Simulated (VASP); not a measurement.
Method: PBE GGA + U (Dudarev), VASP's PBE PAW potentials (set 64) (plane waves; VASP).

The input files of a VASP run:

KPOINTS:
```
Automatic mesh
0
G
8 8 8
0 0 0
```

File POSCAR:
```
ZrFeF6
1
    2.8602526031     1.6508627464     4.7427417375
   -2.8598155496     1.6516197455     4.7427417375
   -0.0004370535    -3.3024824920     4.7427417375
Zr Fe F
1 1 6
Direct
  0.5000000000   0.5000000000   0.5000000000
  0.0000000000   0.0000000000   0.0000000000
  0.6967566325   0.2532164416   0.7971284289
  0.3032433675   0.7467835584   0.2028715711
  0.7971284289   0.6967566325   0.2532164416
  0.2028715711   0.3032433675   0.7467835584
  0.2532164416   0.7971284289   0.6967566325
  0.7467835584   0.2028715711   0.3032433675
```

**INCAR**
```
! general
SYSTEM     =  ZrFeF6
PREC       =  Accurate
ENCUT      =  520
LREAL      =  .False.
LASPH      =  .True.

! electronic loop
EDIFF      =  1E-6
NELM       =  100
ALGO       =  Normal
LMAXMIX    =  4

! smearing
ISMEAR     =  0
SIGMA      =  0.05

! functional
GGA        =  PE

! spin
ISPIN      =  2

! DFT+U
LDAU       =  .True.
LDAUTYPE   =  2
LDAUL      =  -1 2 -1
LDAUU      =  0 5.3 0
LDAUJ      =  0 0 0
LDAUPRINT  =  1

! ions
ISIF       =  2

! output
LWAVE      =  .False.
LCHARG     =  .False.
LORBIT     =  11
```

POTCAR, in this order: Zr_sv Fe F (PBE.64 set). Program: vasp_std. The INCAR's line for the spin-polarised start is left out here.

The run wrote:

### OSZICAR
```
       N       E                     dE             d eps       ncg     rms          rms(c)
DAV:   1     0.739425448381E+03    0.73943E+03   -0.32152E+04 14040   0.157E+03
DAV:   2     0.205836292162E+02   -0.71884E+03   -0.68771E+03 17882   0.436E+02
DAV:   3    -0.534615088615E+02   -0.74045E+02   -0.73174E+02 17842   0.161E+02
DAV:   4    -0.571198871861E+02   -0.36584E+01   -0.36400E+01 23128   0.293E+01
DAV:   5    -0.572243595444E+02   -0.10447E+00   -0.10442E+00 19258   0.378E+00    0.342E+01
DAV:   6    -0.495412261026E+02    0.76831E+01   -0.53824E+01 18360   0.616E+01    0.327E+01
DAV:   7    -0.504371875159E+02   -0.89596E+00   -0.75292E+00 19070   0.282E+01    0.172E+01
DAV:   8    -0.510142970343E+02   -0.57711E+00   -0.12908E+00 23528   0.153E+01    0.781E+00
DAV:   9    -0.512579819733E+02   -0.24368E+00   -0.41120E-01 19886   0.899E+00    0.183E+00
DAV:  10    -0.512857248835E+02   -0.27743E-01   -0.10466E-01 19407   0.404E+00    0.752E-01
DAV:  11    -0.512963034987E+02   -0.10579E-01   -0.13549E-02 20039   0.134E+00    0.353E-01
DAV:  12    -0.512987037281E+02   -0.24002E-02   -0.32025E-03 20021   0.425E-01    0.121E-01
DAV:  13    -0.512987970570E+02   -0.93329E-04   -0.37409E-04 18375   0.258E-01    0.543E-02
DAV:  14    -0.512987824509E+02    0.14606E-04   -0.53283E-05 22091   0.106E-01    0.252E-02
DAV:  15    -0.512987826871E+02   -0.23613E-06   -0.15047E-05 17024   0.268E-02    0.764E-03
DAV:  16    -0.512987817778E+02    0.90930E-06   -0.12620E-06 11531   0.893E-03
   1 F= -.51298782E+02 E0= -.51298782E+02  d E =-.500674E-20  mag=     4.0000
```

OUTCAR:
```
------------------------ aborting loop because EDIFF is reached ----------------------------------------
  FORCE on cell =-STRESS in cart. coord.  units (eV):
  Direction    XX          YY          ZZ          XY          YZ          ZX
  --------------------------------------------------------------------------------------
  Total        0.3255232      0.3255231     -0.1678432     -0.0000000      0.0000000      0.0000000
  in kB        3.8808785      3.8808776     -2.0010221     -0.0000001      0.0000000      0.0000000
  external PRESSURE =       1.9202447 kB  Pullay stress =       0.0000000 kB
  volume of cell :      134.39
      direct lattice vectors                 reciprocal lattice vectors
     2.860252603  1.650862746  4.742741738     0.174836447  0.100911033  0.070282835
    -2.859815550  1.651619745  4.742741738    -0.174809731  0.100957306  0.070282835
    -0.000437054 -3.302482492  4.742741738    -0.000026715 -0.201868339  0.070282835
 POSITION                                       TOTAL-FORCE (eV/Angst)
 -----------------------------------------------------------------------------------
      0.00000     -0.00000      7.11411        -0.000000     -0.000000      0.000000
      0.00000      0.00000      0.00000        -0.000000     -0.000000     -0.000000
      1.26840     -1.06404      8.28605        -0.085230      0.052875     -0.009258
     -1.26840      1.06404      5.94217         0.085230     -0.052875      0.009258
      0.28728      1.63048      8.28605        -0.003176     -0.100248     -0.009258
     -0.28728     -1.63048      5.94217         0.003176      0.100248      0.009258
     -1.55568     -0.56645      8.28605         0.088406      0.047374     -0.009258
      1.55568      0.56645      5.94217        -0.088406     -0.047374      0.009258
 -----------------------------------------------------------------------------------
    total drift:                               -0.000000      0.000000     -0.000000
  FREE ENERGIE OF THE ION-ELECTRON SYSTEM (eV)
  ---------------------------------------------------
  free  energy   TOTEN  =       -51.2987817778 eV

  energy  without entropy=      -51.2987817778  energy(sigma->0) =      -51.29878178

 total charge

# of ion       s       p       d       tot
------------------------------------------
    1        2.172   6.072   1.271   9.515
    2        0.217   0.284   6.081   6.582
    3        1.737   4.377   0.000   6.114
    4        1.737   4.377   0.000   6.114
    5        1.737   4.377   0.000   6.114
    6        1.737   4.377   0.000   6.114
    7        1.737   4.377   0.000   6.114
    8        1.737   4.377   0.000   6.114
--------------------------------------------------
tot         12.809  32.618   7.352  52.780

 magnetization (x)

# of ion       s       p       d       tot
------------------------------------------
    1        0.002   0.002   0.015   0.019
    2        0.016   0.015   3.824   3.855
    3        0.002   0.012   0.000   0.014
    4        0.002   0.012   0.000   0.014
    5        0.002   0.012   0.000   0.014
    6        0.002   0.012   0.000   0.014
    7        0.002   0.012   0.000   0.014
    8        0.002   0.012   0.000   0.014
--------------------------------------------------
tot          0.029   0.091   3.839   3.959
```
(Selected blocks of OUTCAR.)

The run has a spin-polarised start. Other spin orders were not tried in this run.

The structure comes from a computed database's ZrFeF6 entry (R-3); how it stands against other phases isn't given here. It was relaxed first, which changed the volume by +7 %. Forces of up to 0.10 eV/Å remain in this run, so the structure is not quite at a minimum for the state found here.
